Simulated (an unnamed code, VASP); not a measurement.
# Ti2NCl2 (Ti2NCl2 MXene monolayer) in two plane-wave programs, part 2 of 2

One calculation is typed for both programs; each brings its own data sets. How far apart do they land? Of the first pair: The structure shown is the start of the unnamed-code relaxation below; VASP solves that cell, so the two are compared at the walk's first step.

VASP 6.6.1 and the unnamed code.

So far: The structure; the unnamed code: relaxation, PBE with D3(BJ).

**3. VASP: single point, PBE with D3(BJ), start cell, pair 1**

Level of this step: PBE with D3(BJ), zero-moment start; plane waves and PAW (Cl, Ti_sv, N) (VASP).

The same cell, functional, mesh and smearing now go to VASP, with its own data sets.

Lines of VASP's logs that name or quote its potential files are left out.

Input file INCAR:

```
SYSTEM = Ti2NCl2
PREC = Accurate
ENCUT = 520
EDIFF = 1E-06
NELM = 200
ISMEAR = -1
SIGMA = 0.05
LREAL = .FALSE.
ALGO = Normal
GGA = PE
IVDW = 12
NBANDS = 30
ISPIN = 2
MAGMOM = -0 -0 -0 -0 0
LASPH = .TRUE.
LMAXMIX = 4
LORBIT = 11
LWAVE = .FALSE.
LCHARG = .FALSE.
ISIF = 2
LDIPOL = .TRUE.
IDIPOL = 3
DIPOL = 0.5 0.5 0.5
LVHAR = .TRUE.
GGA_COMPAT = .FALSE.
NELMDL = -8
KPAR = 2
```

Input file POSCAR:

```
Ti2NCl2
1.0
    3.0287400000      0.0000000000      0.0000000000
   -1.5143700000      2.6229660000      0.0000000000
    0.0000000000      0.0000000000     42.7506660000
Cl Ti N
2 2 1
Direct
    0.3333333333      0.6666666667      0.4315722239
    0.6666666667      0.3333333333      0.5684277761
    0.6666666667      0.3333333333      0.4720458156
    0.3333333333      0.6666666667      0.5279541844
    0.0000000000      0.0000000000      0.5000000000
```

Input file KPOINTS:

```
Automatic mesh
0
Gamma
12 12 1
0 0 0
```

Potentials, in the order of the species: Cl, Ti_sv and N (PBE family, release 64).

The run is started by

```
$ mpirun -np 2 vasp_std
```

Numbers of over 12 decimals in the logs are rounded to 6 here.

The log of the run:

```text
[banner, memory and clock lines left out]
running    2 mpi-ranks, on    1 nodes
 distrk:  each k-point on    1 cores,    2 groups
 distr:  one band on    1 cores,    1 groups

 POSCAR found type information on POSCAR ClTiN
 POSCAR found :  3 types and       5 ions
 LDA part: xc-table for (Slater+PW92), standard interpolation
 POSCAR, INCAR and KPOINTS ok, starting setup
 FFT: planning ... GRIDC
 FFT: planning ... GRID_SOFT
 FFT: planning ... GRID
 WAVECAR not read
 entering main loop
       N       E                     dE             d eps       ncg     rms          rms(c)
DAV:   1     0.460392896047E+03    0.46039E+03   -0.20060E+04  2800   0.117E+03
DAV:   2     0.330901512409E+02   -0.42730E+03   -0.41531E+03  2840   0.336E+02
DAV:   3    -0.364387822376E+02   -0.69529E+02   -0.68328E+02  3686   0.131E+02
DAV:   4    -0.418504886589E+02   -0.54117E+01   -0.53869E+01  3406   0.338E+01
DAV:   5    -0.423284660491E+02   -0.47798E+00   -0.47774E+00  3334   0.772E+00
DAV:   6    -0.423401615540E+02   -0.11696E-01   -0.11695E-01  3506   0.158E+00
DAV:   7    -0.423405680633E+02   -0.40651E-03   -0.40651E-03  3252   0.220E-01
DAV:   8    -0.423405747168E+02   -0.66535E-05   -0.66535E-05  3604   0.368E-02    0.226E+01
DAV:   9    -0.356876224285E+02    0.66530E+01   -0.32549E+01  3160   0.475E+01    0.794E+00
DAV:  10    -0.354100592292E+02    0.27756E+00   -0.46440E+00  2968   0.181E+01    0.623E+00
DAV:  11    -0.353122864558E+02    0.97773E-01   -0.10697E+00  2766   0.774E+00    0.123E+00
DAV:  12    -0.353043986207E+02    0.78878E-02   -0.10603E-01  3222   0.221E+00    0.898E-01
DAV:  13    -0.352999335369E+02    0.44651E-02   -0.20934E-02  3012   0.124E+00    0.405E-01
DAV:  14    -0.352994900300E+02    0.44351E-03   -0.20999E-03  3076   0.287E-01    0.159E-01
[...]
DAV:  22    -0.353002826712E+02   -0.85129E-04   -0.25245E-06  2216   0.606E-03    0.198E-03
DAV:  23    -0.353002977359E+02   -0.15065E-04   -0.24773E-07  1938   0.248E-03    0.189E-03
DAV:  24    -0.353003171993E+02   -0.19463E-04   -0.23729E-07  1806   0.175E-03    0.675E-04
DAV:  25    -0.353003263429E+02   -0.91436E-05   -0.28758E-07  1868   0.155E-03    0.805E-04
DAV:  26    -0.353003278134E+02   -0.14706E-05   -0.27597E-08  1504   0.101E-03    0.423E-04
DAV:  27    -0.353003302084E+02   -0.23950E-05   -0.48728E-08  1470   0.743E-04    0.197E-04
DAV:  28    -0.353003315318E+02   -0.13234E-05   -0.27474E-08  1484   0.481E-04    0.151E-04
DAV:  29    -0.353003320945E+02   -0.56269E-06   -0.91405E-09  1404   0.333E-04
   1 F= -.36987649E+02 E0= -.36980491E+02  d E =-.143150E-01  mag=     0.0000
```

OUTCAR, selected parts (step 3):

```text
ion  position               nearest neighbor table
   1  0.333  0.667  0.432-   3 2.46   3 2.46   3 2.46
   2  0.667  0.333  0.568-   4 2.46   4 2.46   4 2.46
   3  0.667  0.333  0.472-   5 2.12   5 2.12   5 2.12   1 2.46   1 2.46   1 2.46
   4  0.333  0.667  0.528-   5 2.12   5 2.12   5 2.12   2 2.46   2 2.46   2 2.46
   5  0.000  0.000  0.500-   3 2.12   4 2.12   3 2.12   4 2.12   3 2.12   4 2.12

  LATTYP: Found a hexagonal cell.
 ALAT       =     3.0287400000
 C/A-ratio  =    14.1150002972

 Subroutine GETGRP returns: Found 12 space group operations
 (whereof 12 operations were pure point group operations)

The static configuration has the point symmetry D_3d.

 Found     19 irreducible k-points:

   k-points           NKPTS =     19   k-points in BZ     NKDIM =     19   number of bands    NBANDS=     30

   dimension x,y,z NGX =    24 NGY =   24 NGZ =  320
   dimension x,y,z NGXF=    48 NGYF=   48 NGZF=  640

   ENCUT  =  520.0 eV  38.22 Ry    6.18 a.u.   5.63  5.63 79.49*2*pi/ulx,y,z

   NELECT =      43.0000    total number of electrons

 k-points in reciprocal lattice and weights: Automatic mesh
   0.00000000  0.00000000  0.00000000       0.007
   0.08333333  0.00000000  0.00000000       0.042
   0.16666667  0.00000000  0.00000000       0.042
   0.25000000  0.00000000  0.00000000       0.042
   0.33333333  0.00000000  0.00000000       0.042
   0.41666667  0.00000000  0.00000000       0.042
   0.50000000  0.00000000  0.00000000       0.021
   0.08333333  0.08333333  0.00000000       0.042
   0.16666667  0.08333333  0.00000000       0.083
[...]
0.33333333  0.25000000  0.00000000       0.083
   0.33333333  0.33333333  0.00000000       0.014

 dipolmoment           0.000000      0.000000     -0.000000 electrons x Angstroem

 average (electrostatic) potential at core
       1 -98.7430       2 -98.7430       3 -83.0824       4 -83.0824       5 -71.3477

 E-fermi :  -1.2328

 spin component 1
 k-point     1 :       0.0000    0.0000    0.0000
  band No.  band energies     occupation
    ...
     19      -3.9097      1.00000
     20      -3.9097      1.00000
     21      -2.1886      1.00000
     22      -1.5938      0.99927
     23      -1.5938      0.99927
     24      -0.2873      0.00000
     25      -0.2873      0.00000
     26      -0.2210      0.00000
     27      -0.1958      0.00000
     28      -0.1958      0.00000
    ...

 k-point     2 :       0.0833    0.0000    0.0000
  band No.  band energies     occupation
    ...
     19      -4.4624      1.00000
     20      -4.0785      1.00000
     21      -2.1209      1.00000
     22      -1.7072      0.99992
     23      -1.4606      0.98960
     24      -0.4408      0.00000
     25      -0.3320      0.00000
     26      -0.2234      0.00000
     27      -0.1279      0.00000
     28       0.2238      0.00000
    ...

 k-point     3 :       0.1667    0.0000    0.0000
  band No.  band energies     occupation
    ...
     18      -5.6052      1.00000
     19      -4.7758      1.00000
     20      -4.4293      1.00000
     21      -2.4094      1.00000
     22      -1.5976      0.99932
     23      -1.1294      0.11238
     24      -0.5585      0.00000
     25      -0.3818      0.00000
     26      -0.1339      0.00000
     27       0.1158      0.00000
    ...

 k-point     4 :       0.2500    0.0000    0.0000
  band No.  band energies     occupation
    ...
     17      -6.1814      1.00000
     18      -6.0323      1.00000
     19      -5.0514      1.00000
     20      -4.7497      1.00000
     21      -2.9434      1.00000
     22      -1.1845      0.27594
     23      -0.6734      0.00001
     24      -0.6241      0.00001
     25      -0.3102      0.00000
     26       0.0135      0.00000
    ...

 k-point     5 :       0.3333    0.0000    0.0000
  band No.  band energies     occupation
    ...
     17      -6.2794      1.00000
     18      -6.2005      1.00000
     19      -5.2930      1.00000
     20      -4.9565      1.00000
     21      -3.4029      1.00000
     22      -0.7679      0.00009
     23      -0.5697      0.00000
     24      -0.1770      0.00000
     25      -0.0309      0.00000
     26       0.2541      0.00000
    ...

 k-point     6 :       0.4167    0.0000    0.0000
  band No.  band energies     occupation
    ...
     17      -6.3924      1.00000
     18      -6.2928      1.00000
     19      -5.4553      1.00000
     20      -5.0529      1.00000
     21      -3.7074      1.00000
     22      -0.8234      0.00028
     23       0.0447      0.00000
     24       0.2328      0.00000
     25       0.3947      0.00000
     26       0.4763      0.00000
    ...

 Edisp (eV)   -1.68732

  Total       4.27140     4.27140    -4.29701     0.00000     0.00000     0.00000
  in kB      20.15036    20.15037   -20.27120     0.00000     0.00000     0.00000
  external pressure =        6.68 kB  Pullay stress =        0.00 kB

  energy-cutoff  :      520.00
  volume of cell :      339.62
      direct lattice vectors                 reciprocal lattice vectors
     3.028740000  0.000000000  0.000000000     0.330170302  0.190623897  0.000000000
    -1.514370000  2.622966000  0.000000000     0.000000000  0.381247794  0.000000000
     0.000000000  0.000000000 42.750666000     0.000000000  0.000000000  0.023391448

 POSITION                                       TOTAL-FORCE (eV/Angst)
 -----------------------------------------------------------------------------------
     -0.00000      1.74864     18.45000        -0.000000     -0.000000      0.039121
      1.51437      0.87432     24.30067         0.000000      0.000000     -0.039121
      1.51437      0.87432     20.18027         0.000000      0.000000      1.683429
     -0.00000      1.74864     22.57039        -0.000000      0.000000     -1.683429
      0.00000      0.00000     21.37533         0.000000      0.000000      0.000000
 -----------------------------------------------------------------------------------
    total drift:                                0.000000      0.000000      0.000000

  FREE ENERGIE OF THE ION-ELECTRON SYSTEM (eV)
  ---------------------------------------------------
  free  energy   TOTEN  =       -36.9876487024 eV

  energy  without entropy=      -36.9733337386  energy(sigma->0) =      -36.98049122

 vacuum level on the upper side and lower side of the slab         2.651         2.651

 total charge
# of ion       s       p       d       tot
------------------------------------------
    1        1.610   3.563   0.000   5.173
    2        1.610   3.563   0.000   5.173
    3        2.165   6.171   2.014  10.350
    4        2.165   6.171   2.014  10.350
    5        1.246   2.474   0.000   3.720
--------------------------------------------------
tot          8.795  21.942   4.028  34.765

 magnetization (x)
# of ion       s       p       d       tot
------------------------------------------
    1       -0.000  -0.000   0.000  -0.000
    2       -0.000  -0.000   0.000  -0.000
    3       -0.000   0.000   0.000   0.000
    4       -0.000   0.000   0.000   0.000
    5       -0.000  -0.000   0.000  -0.000
--------------------------------------------------
tot         -0.000  -0.000   0.000   0.000

[... 2 further parts left out ...]
```

This run allows spin, but its moments start at zero, where symmetry between the spins tends to hold them, although Ti can carry a moment. Its electron count is odd, so without a moment it is a metal by construction.

**4. Comparison**

Known differences besides the potentials themselves: the unnamed code cuts the interaction across the vacuum, VASP repeats the sheet with a dipole correction (LDIPOL); the cutoff is 420 eV in the unnamed code and 520 eV in VASP. Total energies have different zeros and are not compared.

Forces (eV/Å; atoms numbered as in POSCAR):

| atom | unnamed code x, y, z | VASP x, y, z |
| --- | --- | --- |
| Cl1 | 0.000, 0.000, 0.047 | 0.000, 0.000, 0.039 |
| Cl2 | 0.000, 0.000, -0.047 | 0.000, 0.000, -0.039 |
| Ti3 | 0.000, 0.000, 1.706 | 0.000, 0.000, 1.683 |
| Ti4 | 0.000, 0.000, -1.706 | 0.000, 0.000, -1.683 |
| N5 | 0.000, 0.000, 0.000 | 0.000, 0.000, 0.000 |

The forces differ by 8.7 meV/Å r.m.s., which is 1.4 % of the r.m.s. force of 0.615 eV/Å (both taken over all components). Moments aren't recorded for both runs of this pair, so they may hold unlike magnetic states. Where the cell holds vacuum, a pressure given here is an average over it and none of the material.

**5. The unnamed code: relaxation, PBE with D3(BJ)**

This run makes the geometry at which the two programs are then compared.

The structure compared here is the end of the unnamed-code relaxation.

This is the run of step 2 again, met here at its other cell.

**6. VASP: single point, PBE with D3(BJ), relaxed cell, pair 2**

The same cell, functional, mesh and smearing now go to VASP, with its own data sets.

INCAR is that of step 3.

Input file POSCAR:

```
Ti2NCl2
1.0
    3.2006840788      0.0000000000      0.0000000000
   -1.6003420394      2.7718737218      0.0000000000
    0.0000000000      0.0000000000     42.7506662338
Cl Ti N
2 2 1
Direct
    0.3333333333      0.6666666667      0.4369505627
    0.6666666667      0.3333333333      0.5630494373
    0.6666666667      0.3333333333      0.4762245539
    0.3333333333      0.6666666667      0.5237754461
    0.0000000000      0.0000000000      0.5000000000
```

KPOINTS is that of step 3.

The run is started by

```
$ mpirun -np 2 vasp_std
```

The log of the run:

```text
[... set-up lines as in an earlier step ...]
 entering main loop
       N       E                     dE             d eps       ncg     rms          rms(c)
DAV:   1     0.450177538582E+03    0.45018E+03   -0.19863E+04  2824   0.114E+03
DAV:   2     0.319733433610E+02   -0.41820E+03   -0.40684E+03  2926   0.325E+02
DAV:   3    -0.370422771938E+02   -0.69016E+02   -0.68054E+02  3560   0.129E+02
DAV:   4    -0.424786079645E+02   -0.54363E+01   -0.54176E+01  3440   0.342E+01
[...]
DAV:  27    -0.359384792580E+02   -0.25804E-05   -0.36029E-08  1598   0.690E-04    0.250E-04
DAV:  28    -0.359384811273E+02   -0.18694E-05   -0.35645E-08  1706   0.625E-04    0.165E-04
DAV:  29    -0.359384819566E+02   -0.82930E-06   -0.16918E-08  1516   0.433E-04
   1 F= -.37528856E+02 E0= -.37520317E+02  d E =-.170778E-01  mag=    -0.0000
```

Hardware: 2 MPI ranks of Intel Xeon Platinum 8375C at 2.90GHz (Ice Lake), shared host.

From OUTCAR (step 6):

```text
 Edisp (eV)   -1.59037

  Total       0.03735     0.03735     0.03559     0.00000     0.00000     0.00000
  in kB       0.15779     0.15779     0.15033     0.00000     0.00000     0.00000
  external pressure =        0.16 kB  Pullay stress =        0.00 kB

 POSITION                                       TOTAL-FORCE (eV/Angst)
 -----------------------------------------------------------------------------------
     -0.00000      1.84792     18.67993         0.000000     -0.000000     -0.003586
      1.60034      0.92396     24.07074         0.000000      0.000000      0.003586
      1.60034      0.92396     20.35892        -0.000000      0.000000     -0.032226
     -0.00000      1.84792     22.39175         0.000000     -0.000000      0.032226
      0.00000      0.00000     21.37533         0.000000      0.000000     -0.000000
 -----------------------------------------------------------------------------------
    total drift:                                0.000000      0.000000      0.000000

  FREE ENERGIE OF THE ION-ELECTRON SYSTEM (eV)
  ---------------------------------------------------
  free  energy   TOTEN  =       -37.5288556491 eV

  energy  without entropy=      -37.5117778870  energy(sigma->0) =      -37.52031677

 magnetization (x)
# of ion       s       p       d       tot
------------------------------------------
    1        0.000   0.000   0.000   0.000
    2        0.000   0.000   0.000   0.000
    3       -0.000  -0.000  -0.000  -0.000
    4       -0.000  -0.000  -0.000  -0.000
    5        0.000   0.000   0.000   0.000
--------------------------------------------------
tot          0.000   0.000  -0.000  -0.000

[... 1 part as in an earlier step ...]

[... 2 further parts left out ...]
[key lines of the parts left out:]
E-fermi :  -1.8543
```

**7. Differences**

The largest component of a force difference here is 32 meV/Å. Where the cell holds vacuum, a pressure given here is an average over it and none of the material.

**8. Outcome**

```json
{"r.m.s. force difference (single point, PBE with D3(BJ), start cell, pair 1)": "1.4 % of the r.m.s. force", "r.m.s. force difference (single point, PBE with D3(BJ), relaxed cell, pair 2)": "12 meV/Å"}
```

The r.m.s. force difference is 12 meV/Å (single point, PBE with D3(BJ), relaxed cell, pair 2), at about the 12 meV/Å picked in this series as the mark of a large difference. Such differences can come from data sets, numerical settings and the points named under the comparisons, not from the functional's error against experiment.

[Lines on the potential files, build, host, timing and source positions are cut from VASP's logs without a mark.]

[Logs are printed without paths, hosts, clocks, repeated set-up lines and the standing remarks that a program may print on its own settings, such as how far it seeks lower states.]

[Hosts, paths, dates, database ids (printed as entryN), source tags and the programs' standing remarks are cut or masked in the printed files.]

[VASP runs that did not converge can be left out without a line of their own.]
